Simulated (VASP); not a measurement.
Here is the system:

```xyz
4
Lattice="3.8121 0.0000 0.0000 0.0000 3.8121 0.0000 0.0000 0.0000 4.7322" Properties=species:S:1:pos:R:3 pbc="T T T"
Sn     1.9061     0.0000     3.5798
Sn     0.0000     1.9061     1.1524
O      1.9061     1.9061     0.0000
O      0.0000     0.0000     0.0000
```

Level of theory: PBEsol GGA, VASP's PBE PAW potentials (set 64) (plane waves; VASP). Run with 600 eV cut-off, 8×8×6 Γ-centred mesh, Gaussian smearing of 0.050 eV, potentials Sn_d O.

Without a dispersion term in the relaxation, distances and binding between the weakly bound layers, chains or molecules are unreliable, and so is what depends on them.

Each row applies one change to this cell, which was relaxed at other settings and keeps the small stress of the first row; at a fixed cut-off the stress holds a Pulay part, so it need not integrate to ΔE exactly. Stress is in GPa, positive when the cell is compressed.

```tsv
change	ΔE (meV/atom)	σxx	σyy	σzz	largest shear component, with its sign (GPa)	largest force (eV/Å)
none	0.0	-0.33	-0.33	0.05	0.00	0.040
isotropic strain of +0.5 % with the ions relaxed	0.8	-1.35	-1.35	-0.43	0.00	0.000
isotropic strain of -0.5 % with the ions relaxed	0.4	0.65	0.65	0.28	0.00	0.000
isotropic strain of +1.0 % with the ions relaxed	2.6	-2.17	-2.17	-0.66	0.00	0.001
isotropic strain of -1.0 % with the ions relaxed	2.3	1.81	1.81	0.73	0.00	0.000
isotropic strain of +1.5 % with the ions relaxed	5.6	-3.04	-3.04	-0.94	0.00	0.001
isotropic strain of -1.5 % with the ions relaxed	5.7	2.89	2.89	1.18	0.00	0.000
isotropic strain of +2.0 % with the ions relaxed	9.7	-3.84	-3.84	-1.16	0.00	0.000
isotropic strain of -2.0 % with the ions relaxed	10.2	3.93	3.93	1.65	0.00	0.001
isotropic strain of +2.5 % with the ions relaxed	14.8	-4.59	-4.59	-1.36	0.00	0.000
isotropic strain of -2.5 % with the ions relaxed	16.3	5.21	5.21	2.23	0.00	0.000
isotropic strain of +3.0 % with the ions relaxed	20.9	-5.27	-5.27	-1.52	0.00	0.001
isotropic strain of -3.0 % with the ions relaxed	23.7	6.39	6.39	2.76	0.00	0.001
```

Failed runs and shear rows are left out. Real SnO is a small-gap semiconductor, but PBEsol gives it no gap on this mesh from -3.0 % to +0.5 % strain; a gap is open from +1.0 % on.

The compound is SnO in the litharge structure.
